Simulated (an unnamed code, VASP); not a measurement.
# GaAsCl2 (honeycomb GaAs sheet capped with Cl on both sides) in two plane-wave programs, part 2 of 2

Wanted: the spread between two codes on one cell, functional and k mesh. Of the first pair: The structure shown is the end of the unnamed-code relaxation below.

VASP 6.6.1 and the unnamed code.

So far. Step 4 (Differences): The largest component of a force difference here is 29 meV/Å. A gap on the mesh is an upper bound, since the band edges may lie between its points. Where the cell holds vacuum, a pressure given here is an average over it and none of the material.

## 6. VASP: single point, PBE, start cell, pair 2

Level of this step: PBE; plane waves and PAW (Ga_d, As, Cl) (VASP).

The same cell, functional, mesh and smearing now go to VASP, with its own data sets.

The input, INCAR:

```
SYSTEM = GaAsCl2
PREC = Accurate
ENCUT = 400
EDIFF = 1E-06
NELM = 120
ISMEAR = -1
SIGMA = 0.05
LREAL = .FALSE.
ALGO = Normal
GGA = PE
NBANDS = 22
LORBIT = 11
LWAVE = .FALSE.
LCHARG = .FALSE.
ISIF = 2
LASPH = .TRUE.
GGA_COMPAT = .FALSE.
EFERMI = MIDGAP
```

The input, POSCAR:

```
GaAsCl2
1.0
    4.2449490000      0.0000000000      0.0000000000
   -2.1224740000      3.6762340000      0.0000000000
    0.0000000000      0.0000000000     18.0500000000
Ga As Cl
1 1 2
Direct
    0.3333333001      0.6666667573      0.5162049861
    0.6666666334      0.3333334240      0.4829639889
    0.3333333001      0.6666667573      0.6403047091
    0.6666666334      0.3333334240      0.3605263158
```

The input, KPOINTS:

```
Automatic mesh
0
Gamma
5 5 1
0 0 0
```

Potentials, in the order of the species: Ga_d, As and Cl (PBE family, release 64).

On the command line:

```bash
> mpirun -np 1 vasp_std
```

Numbers of over 12 decimals in the logs are rounded to 6 here.

The program printed:

```text
[... set-up lines as in an earlier step ...]
 entering main loop
       N       E                     dE             d eps       ncg     rms          rms(c)
DAV:   1     0.224937124603E+03    0.22494E+03   -0.11218E+04   236   0.100E+03
DAV:   2     0.184259320902E+02   -0.20651E+03   -0.19831E+03   314   0.232E+02
DAV:   3    -0.128546801527E+02   -0.31281E+02   -0.30910E+02   268   0.973E+01
DAV:   4    -0.141725317706E+02   -0.13179E+01   -0.13140E+01   314   0.241E+01
[...]
DAV:  19    -0.136439451854E+02   -0.56827E-05   -0.14594E-07   188   0.268E-03    0.392E-04
DAV:  20    -0.136439498395E+02   -0.46541E-05   -0.24446E-07   176   0.304E-03    0.336E-04
DAV:  21    -0.136439508316E+02   -0.99213E-06   -0.70514E-08   188   0.194E-03
   1 F= -.13643951E+02 E0= -.13643388E+02  d E =-.112500E-02
```

Hardware: 1 MPI rank of Intel Xeon Platinum 8259CL at 2.50GHz (Skylake/Cascade Lake), shared host.

From OUTCAR (step 6):

```text
  Total       -0.2985349     -0.2985350     -1.7495590     -0.0000000     -0.0000000      0.0000000
  in kB       -1.6980596     -1.6980599     -9.9514495     -0.0000002     -0.0000000      0.0000000
  external PRESSURE =      -4.4491896 kB  Pullay stress =       0.0000000 kB

 POSITION                                       TOTAL-FORCE (eV/Angst)
 -----------------------------------------------------------------------------------
     -0.00000      2.45082      9.31750         0.000000     -0.000000      1.173701
      2.12247      1.22541      8.71750        -0.000000     -0.000000     -0.430277
     -0.00000      2.45082     11.55750         0.000000     -0.000000     -0.792674
      2.12247      1.22541      6.50750        -0.000000      0.000000      0.049250
 -----------------------------------------------------------------------------------
    total drift:                                0.000880     -0.000880     -0.001093

  FREE ENERGIE OF THE ION-ELECTRON SYSTEM (eV)
  ---------------------------------------------------
  free  energy   TOTEN  =       -13.6439508316 eV

  energy  without entropy=      -13.6428258317  energy(sigma->0) =      -13.64338833

[... 3 further parts left out ...]
[key lines of the parts left out:]
E-fermi :  -3.6367
```

## 7. Differences

What differs besides the data sets and the points named for the pairs above, as far as they apply: the data sets hold 42 valence electrons in the unnamed code (on its default PAW (the set named soft_2) files) and 32 in VASP; the cutoff is 420 eV in the unnamed code and 400 eV in VASP. Total energies have different zeros and are not compared.

Forces (eV/Å; atoms numbered as in POSCAR):

```tsv
atom	unnamed code x, y, z	VASP x, y, z
Ga1	0.000, 0.000, 1.156	0.000, 0.000, 1.174
As2	0.000, 0.000, -0.429	0.000, 0.000, -0.430
Cl3	0.000, 0.000, -0.784	0.000, 0.000, -0.793
Cl4	0.000, 0.000, 0.057	0.000, 0.000, 0.049
```

The forces differ by 6.1 meV/Å r.m.s., which is 1.4 % of the r.m.s. force of 0.428 eV/Å (both taken over all components). Where the cell holds vacuum, a pressure given here is an average over it and none of the material.

## 8. The unnamed code: relaxation, PBE

This run makes the geometry at which the two programs are then compared.

The structure compared here is the end of the unnamed-code relaxation.

This is the run of step 5 again, met here at its other cell.

## 9. VASP: single point, PBE, cell relaxed in part, pair 3

The same cell, functional, mesh and smearing now go to VASP, with its own data sets.

INCAR, as its differences from that of step 6:

```diff
@@ -2,3 +2,3 @@
 PREC = Accurate
-ENCUT = 400
+ENCUT = 500
 EDIFF = 1E-06
```

The input, POSCAR:

```
GaAsCl2
1.0
    4.1909577719     -0.0000002850      0.0000000000
   -2.0954786391      3.6294760392      0.0000000000
    0.0000000000      0.0000000000     18.0500000000
Ga As Cl
1 1 2
Direct
    0.3333333333      0.6666666667      0.5204242573
    0.6666666666      0.3333333334      0.4803466034
    0.3333333333      0.6666666667      0.6403632664
    0.6666666666      0.3333333334      0.3588658830
```

KPOINTS is that of step 6.

On the command line:

```bash
> mpirun -np 1 vasp_std
```

The program printed:

```text
[... set-up lines as in an earlier step ...]
 entering main loop
       N       E                     dE             d eps       ncg     rms          rms(c)
DAV:   1     0.253137198952E+03    0.25314E+03   -0.12429E+04   220   0.120E+03
DAV:   2     0.231310827040E+02   -0.23001E+03   -0.22144E+03   300   0.268E+02
DAV:   3    -0.128684231911E+02   -0.36000E+02   -0.35542E+02   300   0.108E+02
DAV:   4    -0.141229969714E+02   -0.12546E+01   -0.12489E+01   282   0.242E+01
[...]
DAV:  20    -0.137055107274E+02   -0.19067E-05   -0.66193E-08   194   0.214E-03    0.406E-04
DAV:  21    -0.137055119044E+02   -0.11770E-05   -0.44665E-08   176   0.163E-03    0.218E-04
DAV:  22    -0.137055123250E+02   -0.42061E-06   -0.22559E-08   188   0.887E-04
   1 F= -.13705512E+02 E0= -.13705472E+02  d E =-.802686E-04
```

Parts of OUTCAR (step 9):

```text
  Total       -0.0657862     -0.0657862     -0.0919219     -0.0000000      0.0000000      0.0000000
  in kB       -0.3838936     -0.3838936     -0.5364079     -0.0000000      0.0000000      0.0000000
  external PRESSURE =      -0.4347317 kB  Pullay stress =       0.0000000 kB

 POSITION                                       TOTAL-FORCE (eV/Angst)
 -----------------------------------------------------------------------------------
      0.00000      2.41965      9.39366         0.000000     -0.000000      0.028119
      2.09548      1.20983      8.67026        -0.000000      0.000000      0.007315
      0.00000      2.41965     11.55856        -0.000000      0.000000     -0.030413
      2.09548      1.20983      6.47753        -0.000000      0.000000     -0.005020
 -----------------------------------------------------------------------------------
    total drift:                                0.000003     -0.000002     -0.001110

  FREE ENERGIE OF THE ION-ELECTRON SYSTEM (eV)
  ---------------------------------------------------
  free  energy   TOTEN  =       -13.7055123250 eV

  energy  without entropy=      -13.7054320563  energy(sigma->0) =      -13.70547219

[... 2 parts as in an earlier step ...]

[... 1 further part left out ...]
[key lines of the parts left out:]
E-fermi :  -3.1386
```

## 10. Differences

What differs besides the data sets and the points named for the pairs above, as far as they apply: the data sets hold 42 valence electrons in the unnamed code (on its default PAW (the set named soft_2) files) and 32 in VASP. Total energies have different zeros and are not compared.

Both answers:

```tsv
quantity	unnamed code	VASP	difference
pressure (GPa)	-0.03	-0.04	+0.01
gap on the k mesh (eV)	0.700	0.704	-0.004
```

The largest component of a force difference here is 30 meV/Å. A gap on the mesh is an upper bound, since the band edges may lie between its points. Where the cell holds vacuum, a pressure given here is an average over it and none of the material.

## 11. Results

| Property | Result |
| --- | --- |
| difference in gap on the k mesh (single point, PBE, cell relaxed in part, pair 1) | -0.0044 eV |
| r.m.s. force difference (single point, PBE, cell relaxed in part, pair 1) | 11 meV/Å |
| r.m.s. force difference (single point, PBE, start cell, pair 2) | 1.4 % of the r.m.s. force |
| difference in gap on the k mesh (single point, PBE, cell relaxed in part, pair 3) | -0.0041 eV |
| r.m.s. force difference (single point, PBE, cell relaxed in part, pair 3) | 11 meV/Å |

What this shows: The r.m.s. force difference is 11 meV/Å (single point, PBE, cell relaxed in part, pair 3), within the 12 meV/Å picked in this series as the mark of a large difference. The data sets hold unlike numbers of valence electrons (42 in the unnamed code and 32 in VASP), so part of the differences may come from the potentials. Pairs 1 and 3 hold one cell, so they aren't independent. How closely two codes agree says nothing of how well the functional describes the real material.

[Lines on the potential files, build, host, timing and source positions are cut from VASP's logs without a mark.]

[Logs are printed without paths, hosts, clocks, repeated set-up lines and the standing remarks that a program may print on its own settings, such as how far it seeks lower states.]

[Hosts, paths, dates, database ids (printed as entryN), source tags and the programs' standing remarks are cut or masked in the printed files.]

[VASP runs that did not converge can be left out without a line of their own.]
